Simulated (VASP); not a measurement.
# IrS (Fm-3m) in VASP: further runs, part 2 of 2

VASP 6.6.1. The steps go on from the part before.

**3. Single point, HSE(alpha, omega)**

The input, POSCAR:

```
IrS
1.0
    0.0000000000      2.6721059400      2.6721059400
    2.6721059400      0.0000000000      2.6721059400
    2.6721059400      2.6721059400      0.0000000000
Ir S
1 1
Direct
    0.0000000000      0.0000000000      0.0000000000
    0.5000000000      0.5000000000      0.5000000000
```

The input, INCAR.step1:

```
PREC = Accurate
ENCUT = 520
EDIFF = 1E-5
ISMEAR = -1
SIGMA = 0.05
LREAL = F
LASPH = T
NELM = 100
ALGO = Normal
ISIF = 2
LWAVE = T
LCHARG = F
GGA = PE
```

The input, INCAR.step2:

```
PREC = Accurate
ENCUT = 520
EDIFF = 1E-6
ISMEAR = -1
SIGMA = 0.05
LREAL = F
LASPH = T
NELM = 100
ALGO = Normal
ISIF = 2
LWAVE = F
LCHARG = F
GGA = PE
LHFCALC = T
HFSCREEN = 0.15
AEXX = 0.25
PRECFOCK = Fast
ISTART = 1
```

The input, KPOINTS:

```
regular mesh
0
Gamma
  5 5 5
```

Potentials or basis: VASP PAW PBE potentials, release 64 (Ir, S).

On the command line:

```bash
cat potpaw_PBE.64/Ir/POTCAR potpaw_PBE.64/S/POTCAR > POTCAR
cp INCAR.step1 INCAR
mpirun -np 1 vasp_std > vasp.out
cp INCAR.step2 INCAR
mpirun -np 1 vasp_std > vasp.out
```

OUTCAR:

```text
PREC = Accurate
   ENCUT = 520
   EDIFF = 1E-6
   ISMEAR = -1
   LREAL = F
   LASPH = T
   NELM = 100
   ISIF = 2
   GGA = PE
   LHFCALC = T
   HFSCREEN = 0.15
   AEXX = 0.25
   PRECFOCK = Fast
   ISTART = 1

 ion  position               nearest neighbor table
   1  0.000  0.000  0.000-   2 2.67   2 2.67   2 2.67   2 2.67   2 2.67   2 2.67
   2  0.500  0.500  0.500-   1 2.67   1 2.67   1 2.67   1 2.67   1 2.67   1 2.67

  LATTYP: Found a face centered cubic cell.
 ALAT       =     5.3442118800

  Lattice vectors:

 A1 = (   0.0000000000,   2.6721059400,   2.6721059400)
 A2 = (   2.6721059400,   0.0000000000,   2.6721059400)
 A3 = (   2.6721059400,   2.6721059400,   0.0000000000)

Analysis of symmetry for initial positions (statically):
=====================================================================
 Subroutine PRICEL returns:
 Original cell was already a primitive cell.

 Routine SETGRP: Setting up the symmetry group for a
 face centered cubic supercell.

 Subroutine GETGRP returns: Found 48 space group operations
[... 165 lines left out ...]
 k-point     1 :       0.0000    0.0000    0.0000
  band No.  band energies     occupation
      1     -10.7220      2.00000
      2       2.4799      2.00000
      3       2.4799      2.00000
      4       2.4799      2.00000
      5       3.1542      2.00000
      6       3.1542      2.00000
      7       3.1542      2.00000
      8       3.5414      2.00000
      9       3.5414      2.00000
     10       7.1932      0.00000
     11      16.9818      0.00000
[... 113 lines left out ...]
 k-point    10 :      -0.4000    0.4000    0.2000
  band No.  band energies     occupation
      1      -9.3917      2.00000
      2      -0.9602      2.00000
      3       0.1797      2.00000
      4       0.2115      2.00000
      5       3.3178      2.00000
      6       3.8022      2.00000
      7       4.2095      2.00000
      8       5.1408      1.99996
      9       6.6603      0.00000
     10      10.5707      0.00000
     11      13.4455      0.00000

------------------------ aborting loop because EDIFF is reached ----------------------------------------

  FORCE on cell =-STRESS in cart. coord.  units (eV):
  Direction    XX          YY          ZZ          XY          YZ          ZX
  --------------------------------------------------------------------------------------
  -------------------------------------------------------------------------------------
  Total       -6.3854609     -6.3854609     -6.3854609     -0.0000000      0.0000000     -0.0000000
  in kB     -268.1092633   -268.1092633   -268.1092633     -0.0000000      0.0000000     -0.0000000
  external PRESSURE =    -268.1092633 kB  Pullay stress =       0.0000000 kB

 VOLUME and BASIS-vectors are now :
 -----------------------------------------------------------------------------
  energy-cutoff  :      520.00
  volume of cell :       38.16
      direct lattice vectors                 reciprocal lattice vectors
     0.000000000  2.672105940  2.672105940    -0.187118330  0.187118330  0.187118330
     2.672105940  0.000000000  2.672105940     0.187118330 -0.187118330  0.187118330
     2.672105940  2.672105940  0.000000000     0.187118330  0.187118330 -0.187118330

 POSITION                                       TOTAL-FORCE (eV/Angst)
 -----------------------------------------------------------------------------------
      0.00000      0.00000      0.00000         0.000000      0.000000      0.000000
      2.67211      2.67211      2.67211        -0.000000     -0.000000     -0.000000
 -----------------------------------------------------------------------------------
    total drift:                                0.000027     -0.000024     -0.000117

  FREE ENERGIE OF THE ION-ELECTRON SYSTEM (eV)
  ---------------------------------------------------
  free  energy   TOTEN  =       -14.1565696595 eV

  energy  without entropy=      -14.1441755589  energy(sigma->0) =      -14.15037261
```

Run time: 5.7 min. Hardware: 1 thread of Intel Xeon Platinum 8259CL at 2.50GHz (Skylake/Cascade Lake), shared host; peak memory 0.26 GiB.

What came out:

```yaml
Free_energy: -14.1566 eV
Pressure: -26.8 GPa
Band_gap_on_the_k_mesh: none (metal or under the smearing width)
```

Levels at points of the mesh, in eV from the Fermi level:
| k point | band 4 | band 5 | band 6 | band 7 | band 8 | band 9 | band 10 | band 11 |
| --- | --- | --- | --- | --- | --- | --- | --- | --- |
| (0.00, 0.00, 0.00) | -3.20 | -2.52 | -2.52 | -2.52 | -2.14 | -2.14 | 1.52 | 11.31 |

Caveat: the k mesh is coarse (spacing up to 0.41 Å⁻¹), so the values aren't converged, least of all with exact exchange; the PAW data sets were made with another functional, which shifts forces and pressure a little.

**4. Single point, HSE(alpha, omega)**

POSCAR is that of step 3.

INCAR.step1 is that of step 3.

INCAR.step2: that of step 3 with these lines changed.

```diff
@@ -14,3 +14,3 @@
 LHFCALC = T
-HFSCREEN = 0.15
+HFSCREEN = 0.2
 AEXX = 0.25
```

KPOINTS is that of step 3.

On the command line:

```bash
cat potpaw_PBE.64/Ir/POTCAR potpaw_PBE.64/S/POTCAR > POTCAR
cp INCAR.step1 INCAR
mpirun -np 1 vasp_std > vasp.out
cp INCAR.step2 INCAR
mpirun -np 1 vasp_std > vasp.out
```

Wall time 6.6 min (1 thread of Intel Xeon Platinum 8259CL at 2.50GHz (Skylake/Cascade Lake), shared host); peak memory 0.27 GiB.

Results (log left out):

* Free energy: -13.8812 eV
* Pressure: -26.6 GPa
* Band gap on the k mesh: none (metal or under the smearing width)

Levels at points of the mesh, in eV from the Fermi level:
```csv
k point,band 3,band 4,band 5,band 6,band 7,band 8,band 9,band 10,band 11
"(0.00, 0.00, 0.00)",-3.07,-3.07,-2.44,-2.44,-2.44,-2.06,-2.06,1.50,11.27
```

Caveat: the k mesh is coarse (spacing up to 0.41 Å⁻¹), so the values aren't converged, least of all with exact exchange; the PAW data sets were made with another functional, which shifts forces and pressure a little.

**5. The runs side by side**

```tsv
screening parameter	gap on the mesh (eV)	pressure (GPa)
0.1	none	-27.2
0.15	none	-26.8
0.2	none	-26.6
```

Alike in all rows: task single point; level HSE(alpha, omega); potentials or basis VASP PAW PBE potentials, release 64 (Ir, S); no spin polarisation; cell as given; k mesh 5 × 5 × 5; cutoff (eV) 520; smearing fermi-dirac 0.05 eV; the mesh is coarse, so values aren't converged.

Caveats: all runs use coarse meshes; the PAW data sets were made with another functional, which shifts forces and pressure a little.

Total energies depend on the potentials used, so only differences within one code and one set of settings carry meaning.
